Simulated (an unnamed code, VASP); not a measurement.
# Y2ScAs3: VASP beside the unnamed code

File INCAR:

```
PREC = Accurate
ENCUT = 520
EDIFF = 1E-6
ISMEAR = 0
SIGMA = 0.1
LREAL = False
LASPH = True
NELM = 100
ALGO = Normal
ISIF = 2
LWAVE = False
LCHARG = True
GGA = PE
LELF = True
LVHAR = True
NBANDS = 33
```

Contents of KPOINTS:

```
Automatic mesh
0
Gamma
  4 4 4
```

POSCAR

```
Y2ScAs3
1.0
   -2.8620736700      2.8620736700      4.1475031500
    2.8620736700     -2.8620736700      4.1475031500
    2.8620736700      2.8620736700     -4.1475031500
Y Sc As
2 1 3
Direct
    0.2597803000      0.2597803000      0.0000000000
    0.7402197000      0.7402197000      0.0000000000
    0.0000000000      0.0000000000      0.0000000000
    0.7500000000      0.2500000000      0.5000000000
    0.2500000000      0.7500000000      0.5000000000
    0.5000000000      0.5000000000      0.0000000000
```

Input for the unnamed code:

```yaml
crystal:
  lattice:
    - [-2.86207367, 2.86207367, 4.14750315]
    - [2.86207367, -2.86207367, 4.14750315]
    - [2.86207367, 2.86207367, -4.14750315]
  atoms:
    - { symbol: "Y", position: [0.2597803, 0.2597803, 0.0] }
    - { symbol: "Y", position: [0.7402197, 0.7402197, 0.0] }
    - { symbol: Sc, position: [0.0, 0.0, 0.0] }
    - { symbol: As, position: [0.75, 0.25, 0.5] }
    - { symbol: As, position: [0.25, 0.75, 0.5] }
    - { symbol: As, position: [0.5, 0.5, 0.0] }
basis:
  ecutwfc: 420
kpoints:
  mp_grid: { grid: [4, 4, 4] }
hamiltonian:
  xc: pbe
scf:
  occupations: { method: gaussian, width: 0.1 }
  lower_state_search: "off"
output:
  forces: true
  stress: true
  eigenvalues: true
```

Alike in both runs: task single point; functional PBE; k mesh 4 × 4 × 4; occupations gaussian, width 0.1 eV; no spin polarisation.

|  | VASP | unnamed code |
| --- | --- | --- |
| version | VASP 6.6.1 | unnamed code |
| potentials or method | VASP PAW PBE potentials, release 64 (Y_sv, Sc_sv, As) | scalar-relativistic, plane waves, PAW |
| plane-wave cutoff (eV) | 520 | 420 |
| valence electrons in the cell | 48 | 78 |

```csv
,VASP,unnamed code,unnamed code less VASP
gap on the k mesh at the Fermi level (eV),none,none,-
rms of the force components (eV/Å),2.974,2.925,-0.0490
```

Atom by atom the forces differ by 0.049 eV/Å (rms over components). A gap of «none» marks a metal or a gap that the smearing closes. With one functional, cell and mesh, what is left measures potentials, basis and numerics. The two sets of potentials don't hold the same shells in valence.

Caveats: the k mesh is coarse (spacing up to 0.39 Å⁻¹), so the values aren't converged; forces of over 1 eV/Å show positions far from the minimum, so gaps and moduli don't describe the material at rest.

Run times:

|  | VASP | unnamed code |
| --- | --- | --- |
| wall time | not given | 11 s |
| run on | 1 core | 1 thread |
| processor | Intel Xeon 6975P-C (Granite Rapids) | Arm Neoverse N1 |
| launch command | `mpirun -np 1 vasp_std > vasp.out` | `dft run input.yaml --threads 1 --pin off --max-ram 2560MiB --backend cpu --events-out ev --progress --plain --runs-dir out` |

Each run was timed once on a shared host, so it is rough. A run may also have computed things that aren't shown. The unnamed code was a development build.
